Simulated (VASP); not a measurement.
Input:

```
CELL_PARAMETERS angstrom
      0.01467     5.04495     4.84505
      5.04495     0.01467     4.84505
      2.52981     2.52981     0.00000
ATOMIC_POSITIONS crystal
  Si 0.99290 0.99290 0.01419
  Si 0.13210 0.13210 0.23581
  Si 0.95473 0.52229 0.02298
  Si 0.17027 0.60271 0.22702
  Si 0.52229 0.95473 0.02298
  Si 0.60271 0.17027 0.22702
  C  0.51089 0.51089 0.97822
  C  0.61411 0.61411 0.27178
```

The numbers are results of PBEsol GGA, VASP's PBE PAW potentials (set 64) (plane waves; VASP), not measurements. Numerical set-up: 520 eV cut-off, 6×6×12 Γ-centred mesh, tetrahedra with Blöchl corrections, potentials Si C.

**Question.** Tabulate the total density of states (states/eV per cell) against energy (eV; zero at the valence-band maximum or, without a gap, the Fermi level).

**Answer.** 
```
E (eV) | DOS (states/eV)
    -9.93 | ######### 1.76
    -9.73 | ########## 1.89
    -9.63 | ########## 1.94
    -9.43 | ############ 2.21
    -9.23 | ################ 2.95
    -9.13 | ########### 2.05
    -8.93 | #### 0.81
    -8.73 | ## 0.45
    -8.63 | #### 0.70
    -8.43 | ############# 2.41
    -8.22 | ######### 1.76
    -8.02 | ########## 1.89
    -7.92 | ######### 1.67
    -7.72 | ######### 1.74
    -7.52 | ############## 2.54
    -7.42 | ############ 2.17
    -7.22 | ############### 2.77
    -7.02 | ########### 2.02
    -6.92 | ########## 1.84
    -6.72 | ########### 1.98
    -6.52 | ############# 2.36
    -6.42 | ############# 2.37
    -6.22 | ########### 2.07
    -6.01 | ########### 1.99
    -5.92 | ############ 2.19
    -5.71 | ############ 2.30
    -5.51 | ######### 1.64
    -5.41 | ######## 1.54
    -5.21 | ############ 2.22
    -5.01 | ############### 2.74
    -4.81 | #################### 3.77
    -4.71 | ##################### 3.87
    -4.51 | ################## 3.34
    -4.31 | ###################### 4.10
    -4.21 | ########################## 4.94
    -4.01 | ############################## 5.62
    -3.81 | ############################# 5.50
    -3.71 | ########################### 5.14
    -3.50 | ############# 2.47
    -3.30 | ############### 2.76
    -3.20 | ################ 3.00
    -3.00 | ##################### 3.86
    -2.80 | #################### 3.69
    -2.70 | ################# 3.26
    -2.50 | ##################### 3.89
    -2.30 | ################## 3.34
    -2.20 | ################ 2.93
    -2.00 | ############### 2.81
    -1.80 | ################ 3.04
    -1.70 | ################ 2.96
    -1.50 | ################# 3.12
    -1.29 | ################ 3.02
    -1.09 | ############### 2.79
    -0.99 | ############# 2.49
    -0.79 | ############ 2.33
    -0.59 | ############# 2.49
    -0.49 | ############ 2.29
    -0.29 | ########## 1.96
    -0.09 | ############## 2.58
     0.01 | ########## 1.85
     0.21 | ########### 1.97
     0.41 | ############# 2.50
     0.51 | ########### 2.00
     0.71 | ######## 1.52
     0.92 | ########## 1.93
     1.01 | ########## 1.83
     1.22 | ############ 2.34
     1.42 | ############## 2.64
     1.52 | ############### 2.75
     1.72 | ############### 2.82
     1.92 | ############ 2.26
     2.12 | ############### 2.76
     2.22 | ################## 3.39
     2.42 | #################### 3.83
     2.62 | ######################### 4.61
     2.72 | ########################## 4.82
     2.92 | ######################### 4.71
     3.12 | ################## 3.43
     3.23 | ############# 2.39
     3.43 | ######### 1.72
```
Within 2 eV below the Fermi level the largest weight inside VASP's projection spheres is Si p.

The structure was generated: C2Si6 was put into an ordered model structure (Cmcm), which need not be its known phase. It was relaxed first from symmetric sites and is still Cmcm. Its carbon atoms form zigzag chains with equal C–C distances far longer than in diamond, so the metallic density of states belongs to this strained model and may not survive a relaxation with the symmetry broken.
